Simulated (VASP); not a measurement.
Calculation: HSE06 screened hybrid, VASP's PBE PAW potentials (set 64) (plane waves; VASP).

A VASP calculation is set up with these files.

### KPOINTS
```
Automatic mesh
0
Gamma
1 1 1
0 0 0
```

INCAR:
```
SYSTEM  =  Al35GeN35
HFSCREEN  =  0.2   ! 1/Angstrom
LMAXMIX  =  4   ! l cut-off of mixed one-centre charges
LHFCALC  =  .TRUE.
ISYM  =  0
ISIF  =  0
LWAVE  =  .FALSE.
NUPDOWN  =  3
NELM  =  50
ENCUT  =  400   ! plane-wave cut-off (eV)
NELECT  =  283.0
AEXX  =  0.25
LASPH  =  .TRUE.   ! aspherical one-centre terms
ISPIN  =  2
EDIFF  =  1E-5   ! SCF stop (eV)
GGA  =  PE
PRECFOCK  =  Fast
ISMEAR  =  0   ! Gaussian
SIGMA  =  0.05   ! width (eV)
LCHARG  =  .FALSE.
NELMIN  =  4
LORBIT  =  10
PREC  =  Normal
ALGO  =  Normal
LREAL  =  Auto
MAGMOM  =  71*0.0423
```

POSCAR:
```
Al35GeN35
1
    4.6932676572    -8.1289780179     0.0000000000
    4.6932676572     8.1289780179     0.0000000000
    0.0000000000     0.0000000000    10.0192026156
Al N Ge
35 35 1
Direct
  0.2221782242   0.1131998794   0.2496662858
  0.1111402990   0.2215975358   0.9962419345
  0.2230354305   0.1104798083   0.7500157557
  0.1063382510   0.2299389353   0.5033972815
  0.2241446216   0.4456365239   0.2412689924
  0.1111445396   0.5561609737   0.9961350958
  0.2220945616   0.4442517078   0.7469255822
  0.1062293469   0.5424947884   0.5026848830
  0.2221686064   0.7756395935   0.2497220120
  0.1120729561   0.8892605741   0.0010073367
  0.2229927910   0.7788637864   0.7496757635
  0.1115383380   0.8890559034   0.4993182657
  0.5553005738   0.1108593649   0.2498818185
  0.4444319836   0.2216591329   0.9998018661
  0.5559305139   0.1110932634   0.7493685006
  0.4433915314   0.2218939104   0.5000720060
  0.5555613838   0.4451197995   0.2464829415
  0.4462271050   0.5562800802   0.9943647037
  0.5581716761   0.4441444515   0.7507869602
  0.5554236776   0.7767391442   0.2466339247
  0.4444790736   0.8890856986   0.9997096093
  0.5581084547   0.7802777578   0.7508534016
  0.4433679776   0.8877111929   0.5000323472
  0.8900477925   0.1120810171   0.2487356155
  0.7776034659   0.2220015808   0.9998622107
  0.8882512790   0.1106206778   0.7505966546
  0.7768717111   0.2216163051   0.4991198443
  0.8900208044   0.4445447906   0.2485875617
  0.7783174102   0.5553442226   0.9999313602
  0.8883705101   0.4440387860   0.7503477995
  0.7792339868   0.5579666816   0.5005244549
  0.8895231576   0.7780815104   0.2496404724
  0.7783011614   0.8893526303   0.0001446772
  0.8901889764   0.7782948910   0.7500185003
  0.7790734961   0.8875649102   0.5006182604
  0.2210248557   0.1170912638   0.4428090390
  0.1106241697   0.2210482421   0.1875261632
  0.2230665272   0.1103089709   0.9415820274
  0.1102220346   0.2194480003   0.6955517999
  0.1105487392   0.5564616004   0.1872754073
  0.2225549691   0.4445747243   0.9401634171
  0.1103543925   0.5570373947   0.6948875315
  0.2209729667   0.7704361222   0.4427626504
  0.1123660041   0.8895637355   0.1939620324
  0.2230826868   0.7792850651   0.9413126874
  0.1119331242   0.8891662007   0.6908014391
  0.5533448418   0.1097975659   0.4419943597
  0.4445131240   0.2221230832   0.1921163497
  0.5555855267   0.1109805700   0.9419304034
  0.4453344236   0.2225271232   0.6914498312
  0.5570091245   0.4442633248   0.4404827716
  0.4480786912   0.5572427074   0.1845830578
  0.5569239225   0.4431124932   0.9417178072
  0.4497069565   0.5580637181   0.6995095577
  0.5567763018   0.7788153087   0.4406763316
  0.4445084899   0.8888384810   0.1920889498
  0.5570173559   0.7801232058   0.9417958403
  0.4453016360   0.8890406655   0.6913948886
  0.8852123236   0.1078283245   0.4407214315
  0.7774350601   0.2220332674   0.1920124720
  0.8878578997   0.1106681130   0.9417365039
  0.7778224908   0.2220827630   0.6913237384
  0.8850552329   0.4436760061   0.4405243274
  0.7787037722   0.5560372514   0.1919196918
  0.8879308667   0.4435961673   0.9414707212
  0.7791954352   0.5563982762   0.6916586466
  0.8901736357   0.7783263170   0.4416083660
  0.7786237703   0.8892325537   0.1920851952
  0.8896291324   0.7780379380   0.9426051817
  0.7791094778   0.8891432646   0.6917446648
  0.4202433705   0.5429153812   0.4939170369
```

POTCAR, in this order: Al N Ge (PBE.64 set). Program: vasp_gam. Read from the step before: WAVECAR.

What VASP printed:

File OSZICAR:
```
       N       E                     dE             d eps       ncg     rms          rms(c)
DAV:   1    -0.613433457961E+03   -0.61343E+03   -0.17564E+01   856   0.855E+00    0.482E+01
DAV:   2    -0.613559816485E+03   -0.12636E+00   -0.46580E-01   816   0.154E+00    0.340E+01
DAV:   3    -0.613542480040E+03    0.17336E-01   -0.13187E-02   848   0.287E-01    0.210E+01
DAV:   4    -0.613534863266E+03    0.76168E-02   -0.44984E-03   816   0.139E-01    0.124E+01
DAV:   5    -0.613532496346E+03    0.23669E-02   -0.10340E-03   808   0.688E-02    0.727E+00
DAV:   6    -0.613531680104E+03    0.81624E-03   -0.27834E-04   816   0.420E-02    0.421E+00
DAV:   7    -0.613531411971E+03    0.26813E-03   -0.84913E-05   804   0.245E-02    0.243E+00
DAV:   8    -0.613531327796E+03    0.84176E-04   -0.29670E-05   576   0.159E-02    0.141E+00
DAV:   9    -0.613531303864E+03    0.23932E-04   -0.15841E-05   440   0.113E-02    0.813E-01
DAV:  10    -0.613531298883E+03    0.49806E-05   -0.53979E-06   424   0.632E-03
   1 F= -.61353130E+03 E0= -.61353130E+03  d E =-.763065E-16  mag=     3.0000
```

**OUTCAR**
```
------------------------ aborting loop because EDIFF is reached ----------------------------------------
  volume of cell :      764.49
      direct lattice vectors                 reciprocal lattice vectors
     4.693267657 -8.128978018  0.000000000     0.106535582 -0.061508347  0.000000000
     4.693267657  8.128978018  0.000000000     0.106535582  0.061508347  0.000000000
     0.000000000  0.000000000 10.019202616     0.000000000  0.000000000  0.099808342
  FREE ENERGIE OF THE ION-ELECTRON SYSTEM (eV)
  ---------------------------------------------------
  free  energy   TOTEN  =      -613.5312988834 eV

  energy  without entropy=     -613.5312988834  energy(sigma->0) =     -613.53129888

  exchange ACFDT corr.  =         0.00000000  see jH, gK, PRB 81, 115126

 total charge

# of ion       s       p       d       tot
------------------------------------------
    1        0.409   0.442   0.000   0.852
    2        0.410   0.447   0.000   0.857
    3        0.411   0.448   0.000   0.860
    4        0.418   0.397   0.000   0.815
    5        0.428   0.421   0.000   0.849
    6        0.410   0.447   0.000   0.857
    7        0.406   0.441   0.000   0.847
    8        0.418   0.396   0.000   0.815
    9        0.410   0.442   0.000   0.852
   10        0.410   0.444   0.000   0.854
   11        0.411   0.448   0.000   0.860
   12        0.410   0.429   0.000   0.839
   13        0.410   0.445   0.000   0.856
   14        0.411   0.447   0.000   0.858
   15        0.411   0.445   0.000   0.856
   16        0.410   0.445   0.000   0.855
   17        0.410   0.443   0.000   0.853
   18        0.410   0.449   0.000   0.859
   19        0.412   0.452   0.000   0.865
   20        0.410   0.443   0.000   0.853
   21        0.411   0.446   0.000   0.857
   22        0.412   0.452   0.000   0.865
   23        0.410   0.445   0.000   0.855
   24        0.409   0.443   0.000   0.852
   25        0.411   0.446   0.000   0.857
   26        0.411   0.449   0.000   0.861
   27        0.409   0.441   0.000   0.850
   28        0.409   0.443   0.000   0.853
   29        0.411   0.447   0.000   0.858
   30        0.411   0.449   0.000   0.861
   31        0.415   0.446   0.000   0.861
   32        0.410   0.446   0.000   0.856
   33        0.411   0.447   0.000   0.858
   34        0.410   0.443   0.000   0.854
   35        0.415   0.446   0.000   0.861
   36        1.233   2.544   0.000   3.777
   37        1.234   2.584   0.000   3.818
   38        1.230   2.591   0.000   3.822
   39        1.237   2.583   0.000   3.819
   40        1.234   2.585   0.000   3.819
   41        1.231   2.583   0.000   3.813
   42        1.236   2.582   0.000   3.818
   43        1.233   2.544   0.000   3.777
   44        1.230   2.581   0.000   3.811
   45        1.230   2.591   0.000   3.821
   46        1.231   2.588   0.000   3.819
   47        1.230   2.585   0.000   3.814
   48        1.230   2.587   0.000   3.817
   49        1.231   2.585   0.000   3.816
   50        1.230   2.588   0.000   3.817
   51        1.239   2.530   0.000   3.769
   52        1.235   2.588   0.000   3.823
   53        1.231   2.593   0.000   3.824
   54        1.246   2.538   0.000   3.784
   55        1.239   2.529   0.000   3.769
   56        1.230   2.586   0.000   3.816
   57        1.231   2.593   0.000   3.824
   58        1.230   2.588   0.000   3.818
   59        1.235   2.575   0.000   3.810
   60        1.230   2.587   0.000   3.817
   61        1.230   2.592   0.000   3.823
   62        1.230   2.585   0.000   3.815
   63        1.235   2.576   0.000   3.811
   64        1.230   2.587   0.000   3.817
   65        1.230   2.592   0.000   3.822
   66        1.230   2.591   0.000   3.821
   67        1.231   2.595   0.000   3.825
   68        1.230   2.587   0.000   3.817
   69        1.230   2.581   0.000   3.811
   70        1.230   2.591   0.000   3.821
   71        1.138   1.083   0.168   2.389
--------------------------------------------------
tot         58.676 106.830   0.168 165.674

 magnetization (x)

# of ion       s       p       d       tot
------------------------------------------
    1       -0.001  -0.000   0.000  -0.002
    2        0.001   0.002   0.000   0.003
    3        0.000   0.001   0.000   0.002
    4        0.020   0.037   0.000   0.057
    5        0.042   0.060   0.000   0.101
    6        0.001   0.002   0.000   0.003
    7       -0.003  -0.001   0.000  -0.004
    8        0.020   0.037   0.000   0.056
    9       -0.001  -0.000   0.000  -0.002
   10       -0.001  -0.000   0.000  -0.001
   11        0.000   0.001   0.000   0.002
   12       -0.001  -0.001   0.000  -0.002
   13       -0.001  -0.001   0.000  -0.002
   14       -0.001  -0.000   0.000  -0.001
...
```
(Selected blocks of OUTCAR.)

The cell is charged, with a uniform compensating background. The supercell is sampled at Γ alone, which is coarse: total energies, pressure and levels can be off, energies of defects by several tenths of an eV.

The cell is a supercell with a defect, built from AlN (wurtzite): Ge_Al-vac_N (Ge on an Al site beside a nitrogen vacancy), charge +1. NUPDOWN = 3 holds it in a high-spin state with three unpaired electrons. The highest filled spin-up level (8.51 eV) lies above the lowest empty spin-down level (5.42 eV), so this is probably an excited state, and its energy shouldn't be taken for the ground state's. The cell's shape comes from a PBE relaxation.
